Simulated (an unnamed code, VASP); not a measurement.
**Al2SeS (Al2SSe monolayer) in two plane-wave programs**

One calculation is typed for both programs; each brings its own data sets. How far apart do they land? The cell is taken from a series of runs on this material, whose earlier steps may have relaxed, scaled, displaced or heated it; both programs get it as it stands.

Method: plane waves, with VASP 6.6.1 beside it; PBE, spin-orbit coupling, in the unnamed code.

**1. The starting structure**

The cell holds 4 atoms: 1 Se, 2 Al and 1 S. Its edges and angles: a = 3.640 Å, b = 3.640 Å, c = 22.818 Å, α = 90.0°, β = 90.0°, γ = 120.0°. Vacuum lies along c.

Coordinates:

```xyz
4
Lattice="3.6399 0.0000 0.0000 -1.8200 3.1523 0.0000 0.0000 0.0000 22.8185" Properties=species:S:1:pos:R:3
Se    0.0000    2.1015    9.0000
Al    3.6399    0.0000   10.2180
Al    3.6399    0.0000   12.7883
S     0.0000    2.1015   13.8185
```

**2. VASP: single point, PBE, spin-orbit coupling**

A single point takes one fixed geometry, so differences don't come from the geometry; what else differs is listed under the comparison.

Lines of VASP's logs that name or quote its potential files are left out.

INCAR reads:

```
SYSTEM = Al2SeS
PREC = Accurate
ENCUT = 400
EDIFF = 1E-06
NELM = 200
ISMEAR = -1
SIGMA = 0.05
LREAL = .FALSE.
ALGO = Normal
GGA = PE
LNONCOLLINEAR = .TRUE.
MAGMOM = 0 0 0 0 0 0 0 0 0 0 0 0
NBANDS = 30
GGA_COMPAT = .FALSE.
LASPH = .TRUE.
LSORBIT = .TRUE.
LORBIT = 11
LWAVE = .FALSE.
LCHARG = .FALSE.
ISIF = 2
LDIPOL = .TRUE.
IDIPOL = 3
DIPOL = 0.5 0.5 0.502
LVHAR = .TRUE.
EFERMI = MIDGAP
NELMDL = -8
KPAR = 2
```

POSCAR reads:

```
Al2SeS
1.0
    3.6399343784      0.0000000000      0.0000000000
   -1.8199671892      3.1522756398      0.0000000000
    0.0000000000      0.0000000000     22.8184726225
Se Al S
1 2 1
Direct
    0.3333333333      0.6666666667      0.3944172841
    1.0000000000      0.0000000000      0.4477954013
    1.0000000000      0.0000000000      0.5604359182
    0.3333333333      0.6666666667      0.6055827159
```

KPOINTS reads:

```
Automatic mesh
0
Gamma
12 12 1
0 0 0
```

Potentials, in the order of the species: Se, Al and S (PBE family, release 64).

Launch:

```
mpirun -np 2 vasp_ncl
```

Numbers of over 12 decimals in the logs are rounded to 6 here.

Output:

```text
[banner, memory and clock lines left out]
running    2 mpi-ranks, on    1 nodes
 distrk:  each k-point on    1 cores,    2 groups
 distr:  one band on    1 cores,    1 groups

 POSCAR found type information on POSCAR SeAlS
 POSCAR found :  3 types and       4 ions
 LDA part: xc-table for (Slater+PW92), standard interpolation
 POSCAR, INCAR and KPOINTS ok, starting setup
 FFT: planning ... GRIDC
 FFT: planning ... GRID_SOFT
 FFT: planning ... GRID
 WAVECAR not read
 entering main loop
       N       E                     dE             d eps       ncg     rms          rms(c)
DAV:   1     0.105648759739E+03    0.10565E+03   -0.49197E+03  1868   0.695E+02
DAV:   2    -0.258990522544E+01   -0.10824E+03   -0.10311E+03  2742   0.149E+02
DAV:   3    -0.180791525187E+02   -0.15489E+02   -0.15314E+02  2270   0.601E+01
DAV:   4    -0.186896354520E+02   -0.61048E+00   -0.60903E+00  2488   0.146E+01
DAV:   5    -0.187061926094E+02   -0.16557E-01   -0.16554E-01  2464   0.245E+00
DAV:   6    -0.187069129855E+02   -0.72038E-03   -0.72034E-03  2652   0.516E-01
DAV:   7    -0.187069460612E+02   -0.33076E-04   -0.33075E-04  2692   0.101E-01
DAV:   8    -0.187069470545E+02   -0.99327E-06   -0.99322E-06  2428   0.158E-02    0.731E+00
DAV:   9    -0.183440745197E+02    0.36287E+00   -0.57361E-01  2208   0.377E+00    0.472E+00
DAV:  10    -0.182786291423E+02    0.65445E-01   -0.39585E-01  2346   0.316E+00    0.136E+00
DAV:  11    -0.182748067489E+02    0.38224E-02   -0.31772E-02  2552   0.107E+00    0.700E-01
DAV:  12    -0.182738425843E+02    0.96416E-03   -0.81692E-03  2356   0.483E-01    0.249E-01
DAV:  13    -0.182734217266E+02    0.42086E-03   -0.10388E-03  2408   0.226E-01    0.130E-01
DAV:  14    -0.182731852889E+02    0.23644E-03   -0.91124E-04  2400   0.159E-01    0.539E-02
[...]
DAV:  21    -0.182736866419E+02   -0.23213E-04   -0.42833E-07  1826   0.313E-03    0.209E-03
DAV:  22    -0.182737041847E+02   -0.17543E-04   -0.37907E-07  1866   0.251E-03    0.149E-03
DAV:  23    -0.182737120605E+02   -0.78758E-05   -0.17078E-07  1758   0.140E-03    0.131E-03
DAV:  24    -0.182737148667E+02   -0.28062E-05   -0.20850E-07  1748   0.153E-03    0.922E-04
DAV:  25    -0.182737167251E+02   -0.18584E-05   -0.92977E-08  1826   0.948E-04    0.438E-04
DAV:  26    -0.182737180564E+02   -0.13313E-05   -0.25962E-08  1684   0.632E-04    0.468E-04
DAV:  27    -0.182737191926E+02   -0.11361E-05   -0.17273E-08  1704   0.414E-04    0.337E-04
DAV:  28    -0.182737200326E+02   -0.84002E-06   -0.18237E-08  1724   0.432E-04
   1 F= -.18273720E+02 E0= -.18273720E+02  d E =-.409627E-09  mag=    -0.0000    -0.0000     0.0000
```

Parts of OUTCAR (step 2):

```text
ion  position               nearest neighbor table
   1  0.333  0.667  0.394-   2 2.43   2 2.43   2 2.43
   2  0.000  0.000  0.448-   1 2.43   1 2.43   1 2.43   3 2.57
   3  0.000  0.000  0.560-   4 2.34   4 2.34   4 2.34   2 2.57
   4  0.333  0.667  0.606-   3 2.34   3 2.34   3 2.34

  LATTYP: Found a hexagonal cell.
 ALAT       =     3.6399343784
 C/A-ratio  =     6.2689241756

 Subroutine GETGRP returns: Found  6 space group operations
 (whereof  6 operations were pure point group operations)

The static configuration has the point symmetry C_3v.

 Found     31 irreducible k-points:

   k-points           NKPTS =     31   k-points in BZ     NKDIM =     31   number of bands    NBANDS=     30

   dimension x,y,z NGX =    24 NGY =   24 NGZ =  150
   dimension x,y,z NGXF=    48 NGYF=   48 NGZF=  300

   ENCUT  =  400.0 eV  29.40 Ry    5.42 a.u.   5.94  5.94 37.21*2*pi/ulx,y,z

   NELECT =      18.0000    total number of electrons

 k-points in reciprocal lattice and weights: Automatic mesh
   0.00000000  0.00000000  0.00000000       0.007
   0.08333333 -0.00000000  0.00000000       0.021
  -0.08333333  0.00000000  0.00000000       0.021
   0.16666667 -0.00000000  0.00000000       0.021
  -0.16666667  0.00000000  0.00000000       0.021
   0.25000000 -0.00000000  0.00000000       0.021
  -0.25000000  0.00000000  0.00000000       0.021
   0.33333333  0.00000000  0.00000000       0.021
  -0.33333333  0.00000000  0.00000000       0.021
[...]
-0.33333333 -0.25000000  0.00000000       0.042
   0.33333333  0.33333333  0.00000000       0.014

 dipolmoment           0.000000      0.000000      0.003243 electrons x Angstroem

 average (electrostatic) potential at core
       1 -59.9405       2 -82.2576       3 -82.5981       4 -93.6132

 E-fermi :  -1.6844

 k-point     1 :       0.0000    0.0000    0.0000
  band No.  band energies     occupation
    ...
     14      -3.1639      1.00000
     15      -2.9126      1.00000
     16      -2.9126      1.00000
     17      -2.8351      1.00000
     18      -2.8351      1.00000
     19       0.4666      0.00000
     20       0.4666      0.00000
     21       1.4094      0.00000
     22       1.4094      0.00000
     23       2.6530      0.00000
    ...

 k-point     2 :       0.0833   -0.0000    0.0000
  band No.  band energies     occupation
    ...
     14      -3.5015      1.00000
     15      -3.1020      1.00000
     16      -3.0433      1.00000
     17      -2.8570      1.00000
     18      -2.8377      1.00000
     19       0.8318      0.00000
     20       0.8444      0.00000
     21       1.7813      0.00000
     22       1.7995      0.00000
     23       2.3320      0.00000
    ...

 k-point     3 :      -0.0833    0.0000    0.0000
  band No.  band energies     occupation
    ...
     14      -3.5015      1.00000
     15      -3.1020      1.00000
     16      -3.0433      1.00000
     17      -2.8570      1.00000
     18      -2.8377      1.00000
     19       0.8318      0.00000
     20       0.8444      0.00000
     21       1.7813      0.00000
     22       1.7995      0.00000
     23       2.3320      0.00000
    ...

  Total        0.8740481      0.8740481      0.5295778     -0.0000000      0.0000000     -0.0000000
  in kB        5.3486181      5.3486181      3.2406790     -0.0000000      0.0000000     -0.0000000
  external PRESSURE =       4.6459717 kB  Pullay stress =       0.0000000 kB

  energy-cutoff  :      400.00
  volume of cell :      261.82
      direct lattice vectors                 reciprocal lattice vectors
     3.639934378  0.000000000  0.000000000     0.274730228  0.158615571  0.000000000
    -1.819967189  3.152275640  0.000000000     0.000000000  0.317231142  0.000000000
     0.000000000  0.000000000 22.818472622     0.000000000  0.000000000  0.043824143

 POSITION                                       TOTAL-FORCE (eV/Angst)
 -----------------------------------------------------------------------------------
     -0.00000      2.10152      9.00000        -0.000000     -0.000000     -0.096855
      0.00000      0.00000     10.21801         0.000000      0.000000     -0.043179
      0.00000      0.00000     12.78829         0.000000      0.000000      0.071754
     -0.00000      2.10152     13.81847         0.000000     -0.000000      0.068279
 -----------------------------------------------------------------------------------
    total drift:                                0.000001     -0.000000      0.000234

  FREE ENERGIE OF THE ION-ELECTRON SYSTEM (eV)
  ---------------------------------------------------
  free  energy   TOTEN  =       -18.2737200326 eV

  energy  without entropy=      -18.2737200322  energy(sigma->0) =      -18.27372003

 vacuum level on the upper side and lower side of the slab         3.296         3.245

 Spin-Orbit-Coupling matrix elements
 Ion:    1  E_soc:     -0.0355901
 Ion:    2  E_soc:     -0.0002107
 Ion:    3  E_soc:     -0.0001181
 Ion:    4  E_soc:     -0.0016808

 total charge
# of ion       s       p       d       tot
------------------------------------------
    1        1.460   2.438   0.032   3.931
    2        0.414   0.365   0.000   0.779
    3        0.403   0.352   0.000   0.755
    4        1.333   2.433   0.000   3.766
--------------------------------------------------
tot          3.610   5.588   0.032   9.230

 magnetization (x)
# of ion       s       p       d       tot
------------------------------------------
    1        0.000  -0.000   0.000  -0.000
    2        0.000   0.000   0.000   0.000
    3        0.000  -0.000   0.000  -0.000
    4       -0.000   0.000   0.000  -0.000
--------------------------------------------------
tot         -0.000  -0.000   0.000  -0.000

 magnetization (y)
# of ion       s       p       d       tot
------------------------------------------
    1        0.000   0.000   0.000   0.000
    2        0.000   0.000   0.000   0.000
    3        0.000   0.000   0.000   0.000
    4        0.000   0.000   0.000   0.000
--------------------------------------------------
tot          0.000   0.000   0.000   0.000

 magnetization (z)
# of ion       s       p       d       tot
------------------------------------------
    1       -0.000   0.000   0.000  -0.000
    2        0.000   0.000   0.000   0.000
    3        0.000  -0.000   0.000   0.000
    4        0.000   0.000   0.000   0.000
--------------------------------------------------
tot          0.000  -0.000   0.000   0.000

[... 3 further parts left out ...]
```

(Part 1 of 2 ends here.)

[Lines on the potential files, build, host, timing and source positions are cut from VASP's logs without a mark.]

[Logs are printed without paths, hosts, clocks, repeated set-up lines and the standing remarks that a program may print on its own settings, such as how far it seeks lower states.]

[Hosts, paths, dates, database ids (printed as entryN), source tags and the programs' standing remarks are cut or masked in the printed files.]

[VASP runs that did not converge can be left out without a line of their own.]
